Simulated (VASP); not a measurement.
An input for Quantum ESPRESSO's pw.x (written as the equivalent of a VASP run, and not itself run):

```
&CONTROL
  calculation = 'relax'
  pseudo_dir = './pseudo'
  outdir = './out'
  tprnfor = .true.
  tstress = .true.
  nstep = 40
  forc_conv_thr = 0.00039
/
&SYSTEM
  ibrav = 0
  nat = 3
  ntyp = 2
  ecutwfc = 84
  occupations = 'smearing'
  smearing = 'methfessel-paxton'
  degauss = 0.00735
  input_dft = 'pbe'
/
&ELECTRONS
  conv_thr = 7.3e-08
  electron_maxstep = 100
/
&IONS
/
ATOMIC_SPECIES
  Te 127.600 Te.upf
  Pt 195.084 Pt.upf
CELL_PARAMETERS angstrom
     2.0150000   -3.4900820    0.0000000
     2.0150000    3.4900820    0.0000000
     0.0000000    0.0000000    5.2200000
ATOMIC_POSITIONS crystal
  Te   0.3559465  0.7036068  0.2540000
  Te   0.6666670  0.3333330  0.7460000
  Pt   0.0000000  0.0000000  0.0000000
K_POINTS automatic
  7 7 5 0 0 0
```

**Question.** Translate this input to VASP (INCAR, KPOINTS, POSCAR, choice of POTCAR).

**Answer.** Several could match; the one computed here: 
**INCAR**
```
SYSTEM = PtTe2
PREC = Accurate
ENCUT = 400
EDIFF = 1E-6
NELM = 100
ALGO = Normal
LREAL = .FALSE.
LASPH = .TRUE.
ISMEAR = 1
SIGMA = 0.1
GGA = PE
LMAXMIX = 6
LWAVE = .FALSE.
LCHARG = .FALSE.
ISIF = 2
IBRION = 2
NSW = 40
EDIFFG = -0.01
```

**KPOINTS**
```
Automatic mesh
0
Gamma
7 7 5
0 0 0
```

### POSCAR
```
PtTe2
1.0
  2.0150000000  -3.4900820000   0.0000000000
  2.0150000000   3.4900820000   0.0000000000
  0.0000000000   0.0000000000   5.2200000000
Te Pt
2 1
Cart
  2.1350000000   1.2133629932   1.3258800000
  2.0150000000  -1.1633629934   3.8941200000
  0.0000000000   0.0000000000   0.0000000000
```

POTCAR, in this order: Te Pt (PBE.64 set). Program: vasp_std.

The two are equivalent in intent, not identical: the potentials are each code's own (VASP's PAW set, PseudoDojo norm-conserving files in pw.x), so ENCUT and ecutwfc are chosen apart and not converted; conv_thr bounds pw.x's estimated SCF error, while EDIFF bounds the energy change between steps; forc_conv_thr acts on force components and is met together with etot_conv_thr.

The compound is PtTe2 in the 1T layered structure. In the starting cell atoms are displaced from their ideal sites. This run relaxes the ions in a fixed cell.
